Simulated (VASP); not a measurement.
# HfZn (Fd-3m) in VASP: single point with r2SCAN

Aim: the single point of HfZn with r2SCAN.

Program: VASP 6.6.1. These are calculated values, not measurements. Logs are shortened: lines on timing, memory, paths and dates and some standing lists are left out, and cuts for length are marked.

## Step 1: The cell of the first run

It takes space group Fd-3m (No. 227, cubic). The conventional cell has a = 6.654 Å, b = 6.654 Å, c = 6.654 Å, α = 90.00°, β = 90.00°, γ = 90.00°. Within 3.8 Å of Hf (site symmetry -43m) lie 4 Hf at 2.88 Å and 10 Zn at 2.88 to 3.33 Å. Within 3.8 Å of Zn (site symmetry -43m) lie 10 Hf at 2.88 to 3.33 Å and 4 Zn at 2.88 Å.

## Step 2: Single point, r2SCAN

Input file POSCAR:

```
HfZn
1.0
    0.0000000000      3.3272088539      3.3272088539
    3.3272088539      0.0000000000      3.3272088539
    3.3272088539      3.3272088539      0.0000000000
Hf Zn
2 2
Direct
    0.5000000000      0.5000000000      0.5000000000
    0.7500000000      0.7500000000      0.7500000000
    0.0000000000      0.0000000000      0.0000000000
    0.2500000000      0.2500000000      0.2500000000
```

Input file INCAR.step1:

```
SYSTEM = HfZn
ALGO = Normal ; EDIFF = 1E-4
ENCUT = 520 ; GGA = PE
ISMEAR = 0 ; LASPH = .True.
LCHARG = .False. ; LREAL = .False.
LWAVE = .True. ; NBANDS = 30
NELM = 80 ; PREC = Accurate
SIGMA = 0.1
```

Input file INCAR.step2:

```
SYSTEM = HfZn
ALGO = Normal ; EDIFF = 1E-7
ENCUT = 520 ; ISIF = 2
ISMEAR = 0 ; ISTART = 1
LASPH = .True. ; LCHARG = .False.
LMIXTAU = .True. ; LREAL = .False.
LWAVE = .False. ; METAGGA = R2SCAN
NBANDS = 30 ; NELM = 80
PREC = Accurate ; SIGMA = 0.1
```

Input file KPOINTS:

```
k-points
0
Gamma
  12 12 12
  0 0 0
```

Potentials or basis: VASP PAW PBE potentials, release 64 (Hf_pv, Zn).

The run is started by

```
$ cat potpaw_PBE.64/Hf_pv/POTCAR potpaw_PBE.64/Zn/POTCAR > POTCAR
$ cp INCAR.step1 INCAR
$ mpirun -np 1 vasp_std > vasp.out
$ cp INCAR.step2 INCAR
$ mpirun -np 1 vasp_std > vasp.out
```

OUTCAR:

```text
SYSTEM = HfZn
   EDIFF = 1E-7
   ENCUT = 520
   ISIF = 2
   ISMEAR = 0
   ISTART = 1
   LASPH = .True.
   LREAL = .False.
   METAGGA = R2SCAN
   NELM = 80
   PREC = Accurate

 ion  position               nearest neighbor table
   1  0.500  0.500  0.500-   4 2.88   4 2.88   4 2.88   2 2.88   4 2.88   2 2.88   2 2.88   2 2.88
                             3 3.33   3 3.33   3 3.33   3 3.33   3 3.33   3 3.33
   2  0.750  0.750  0.750-   1 2.88   1 2.88   1 2.88   1 2.88   3 2.88   3 2.88   3 2.88   3 2.88
                             4 3.33   4 3.33   4 3.33   4 3.33   4 3.33   4 3.33
   3  0.000  0.000  0.000-   2 2.88   2 2.88   2 2.88   2 2.88   4 2.88   4 2.88   4 2.88   4 2.88
                             1 3.33   1 3.33   1 3.33   1 3.33   1 3.33   1 3.33
   4  0.250  0.250  0.250-   3 2.88   3 2.88   3 2.88   1 2.88   3 2.88   1 2.88   1 2.88   1 2.88
                             2 3.33   2 3.33   2 3.33   2 3.33   2 3.33   2 3.33

  LATTYP: Found a face centered cubic cell.
 ALAT       =     6.6544177078

  Lattice vectors:

 A1 = (   0.0000000000,   3.3272088539,   3.3272088539)
 A2 = (   3.3272088539,   0.0000000000,   3.3272088539)
 A3 = (   3.3272088539,   3.3272088539,   0.0000000000)

Analysis of symmetry for initial positions (statically):
=====================================================================
 Subroutine PRICEL returns:
 Original cell was already a primitive cell.

 Routine SETGRP: Setting up the symmetry group for a
 face centered cubic supercell.

 Subroutine GETGRP returns: Found 48 space group operations
 (whereof 24 operations were pure point group operations)
 out of a pool of 48 trial point group operations.

The static configuration has the point symmetry T_d .
 The point group associated with its full space group is O_h .

Analysis of symmetry for dynamics (positions and initial velocities):
=====================================================================
 Subroutine PRICEL returns:
 Original cell was already a primitive cell.

 Routine SETGRP: Setting up the symmetry group for a
 face centered cubic supercell.

 Subroutine GETGRP returns: Found 48 space group operations
 (whereof 24 operations were pure point group operations)
 out of a pool of 48 trial point group operations.

The dynamic configuration has the point symmetry T_d .
 The point group associated with its full space group is O_h .

 Subroutine INISYM returns: Found 48 space group operations
 (whereof 24 operations are pure point group operations),
 and found     1 'primitive' translations

----------------------------------------------------------------------------------------

                                     Primitive cell
[... 99 lines left out ...]
   IBRION =     -1    ionic relax: 0-MD 1-quasi-New 2-CG
   NFREE  =      0    steps in history (QN), initial steepest desc. (CG)
   ISIF   =      2    stress and relaxation
   ISYM   =      2    0-nonsym 1-usesym 2-fastsym
   POTIM  = 0.5000    time-step for ionic-motion
   TEBEG  =    0.0;   TEEND  =   0.0 temperature during run
   PSTRESS=    0.0 pullay stress
   NELECT =      44.0000    total number of electrons
   NUPDOWN=      -1.0000    fix difference up-down
   EMIN   =  10.00;   EMAX   =-10.00  energy-range for DOS
   EFERMI =   0.00;   METHOD = LEGACY
   ISMEAR =     0;   SIGMA  =   0.10  broadening in eV -4-tet -1-fermi 0-gaus
   EFERMI_NEDOS =   21; number of points for ismear=-14 and -15
   IALGO  =     38    algorithm
   IMIX   =      4    mixing-type and parameters
     AMIX     =   0.40;   BMIX     =  1.00
     AMIX_MAG =   1.60;   BMIX_MAG =  1.00
  volume/ion in A,a.u.               =      18.42       124.28
  Fermi-wavevector in a.u.,A,eV,Ry     =   1.378698  2.605361 25.862047  1.900807
  Thomas-Fermi vector in A             =   2.503735
   LORBIT       =      0    0 simple, 1 ext, 2 COOP (PROOUT), +10 PAW based schemes
   METAGGA = R2SCAN    functional components
   LHFCALC =     F    Hartree Fock is set to
   AEXX    =    0.0000 exact exchange contribution
   IVDW    =     0    specifies the selected vdW correction
   LEPSILON=     F    determine dielectric tensor
   LRPA    =     F    only Hartree local field effects (RPA)
 non-spin polarized calculation
 Gauss-broadening in eV      SIGMA  =   0.10
  energy-cutoff  :      520.00
  volume of cell :       73.67
 maximum number of plane-waves:      2012
   NGX = 17   NGY = 17   NGZ = 17

 number of electron      43.9999976 magnetization

 Free energy of the ion-electron system (eV)
  ---------------------------------------------------
  ext. energy  EPLUGINS =         0.00000000
  ---------------------------------------------------
  free energy    TOTEN  =      -106.56770159 eV

  energy without entropy =     -106.53049571  energy(sigma->0) =     -106.54909865

 E-fermi :   4.1236     XC(G=0): -12.4974

 val. band max:        4.1199606433   @ k =   0.4167   0.2500   0.0000
 cond. band min:       4.1281753798   @ k =  -0.4167   0.1667   0.0000
 fundamental gap:      0.0082147365
 Fermi energy:         4.1236128314

 k-point     1 :       0.0000    0.0000    0.0000
  band No.  band energies     occupation
      1     -27.8909      2.00000
      2     -27.8909      2.00000
      3     -27.8909      2.00000
      4     -27.3670      2.00000
      5     -27.3670      2.00000
      6     -27.3670      2.00000
[... 781 lines left out ...]
     29       9.8123      0.00000
     30      10.0535      0.00000

 [... further k-points ...]

------------------------ aborting loop because EDIFF is reached ----------------------------------------

  FORCE on cell =-STRESS in cart. coord.  units (eV):
  Direction    XX          YY          ZZ          XY          YZ          ZX
  --------------------------------------------------------------------------------------
  -------------------------------------------------------------------------------------
  Total       -0.0970997     -0.0970997     -0.0970997      0.0000000      0.0000000      0.0000000
  in kB       -2.1118272     -2.1118272     -2.1118272      0.0000000      0.0000000      0.0000000
  external PRESSURE =      -2.1118272 kB  Pullay stress =       0.0000000 kB

 VOLUME and BASIS-vectors are now :
 -----------------------------------------------------------------------------
  energy-cutoff  :      520.00
  volume of cell :       73.67
      direct lattice vectors                 reciprocal lattice vectors
     0.000000000  3.327208854  3.327208854    -0.150276109  0.150276109  0.150276109
     3.327208854  0.000000000  3.327208854     0.150276109 -0.150276109  0.150276109
     3.327208854  3.327208854  0.000000000     0.150276109  0.150276109 -0.150276109

 POSITION                                       TOTAL-FORCE (eV/Angst)
 -----------------------------------------------------------------------------------
      3.32721      3.32721      3.32721         0.000000      0.000000      0.000000
      4.99081      4.99081      4.99081         0.000000      0.000000     -0.000000
      0.00000      0.00000      0.00000        -0.000000     -0.000000      0.000000
      1.66360      1.66360      1.66360         0.000000      0.000000     -0.000000
 -----------------------------------------------------------------------------------
    total drift:                                0.000000      0.000000      0.000000

  FREE ENERGIE OF THE ION-ELECTRON SYSTEM (eV)
  ---------------------------------------------------
  free  energy   TOTEN  =      -106.5677015872 eV

  energy  without entropy=     -106.5304957060  energy(sigma->0) =     -106.54909865
```

OSZICAR.step1:

```text
N       E                     dE             d eps       ncg     rms          rms(c)
DAV:   1     0.299243505467E+03    0.29924E+03   -0.22254E+04  4320   0.184E+03
DAV:   2     0.356201485589E+00   -0.29889E+03   -0.29064E+03  4398   0.423E+02
DAV:   3    -0.208868648146E+02   -0.21243E+02   -0.20545E+02  5058   0.106E+02
DAV:   4    -0.215090096370E+02   -0.62214E+00   -0.61323E+00  5032   0.159E+01
DAV:   5    -0.215246745173E+02   -0.15665E-01   -0.15648E-01  5164   0.237E+00    0.507E+01
DAV:   6    -0.208599310674E+02    0.66474E+00   -0.28547E+00  4998   0.253E+01    0.296E+01
DAV:   7    -0.208287591945E+02    0.31172E-01   -0.13659E+00  5604   0.124E+01    0.528E+00
DAV:   8    -0.207463738697E+02    0.82385E-01   -0.36007E-01  5460   0.790E+00    0.143E+00
DAV:   9    -0.207453563882E+02    0.10175E-02   -0.49424E-02  5046   0.133E+00    0.719E-01
DAV:  10    -0.207449632199E+02    0.39317E-03   -0.45268E-03  5412   0.422E-01    0.350E-01
DAV:  11    -0.207449224871E+02    0.40733E-04   -0.52252E-04  4600   0.215E-01
   1 F= -.20744922E+02 E0= -.20726740E+02  d E =-.363645E-01
```

Run time: 6.5 min. Hardware: 1 thread of Intel Xeon Platinum 8488C (Sapphire Rapids), shared host; peak memory 0.31 GiB.

Results:

- Free energy: -106.5677 eV
- Pressure: -0.2 GPa
- Band gap on the k mesh: zero (bands 22 and 23 overlap by 0.57 eV)

Levels at points of the mesh, in eV from the Fermi level:
| k point | band 19 | band 20 | band 21 | band 22 | band 23 | band 24 | band 25 | band 26 |
| --- | --- | --- | --- | --- | --- | --- | --- | --- |
| (0.00, 0.00, 0.00) | -1.30 | -1.30 | -0.53 | -0.53 | 0.12 | 0.12 | 0.12 | 2.44 |
| (0.50, 0.00, 0.00) | -2.37 | -2.37 | -0.40 | -0.29 | -0.29 | 1.05 | 2.02 | 2.02 |
| (0.50, 0.50, 0.00) | -2.02 | -2.02 | -1.30 | -1.30 | 0.37 | 0.37 | 1.81 | 1.81 |

Caveat: the PAW data sets were made with another functional, which shifts forces and pressure a little; spin-orbit coupling is left out, which moves the levels of the heavy elements.
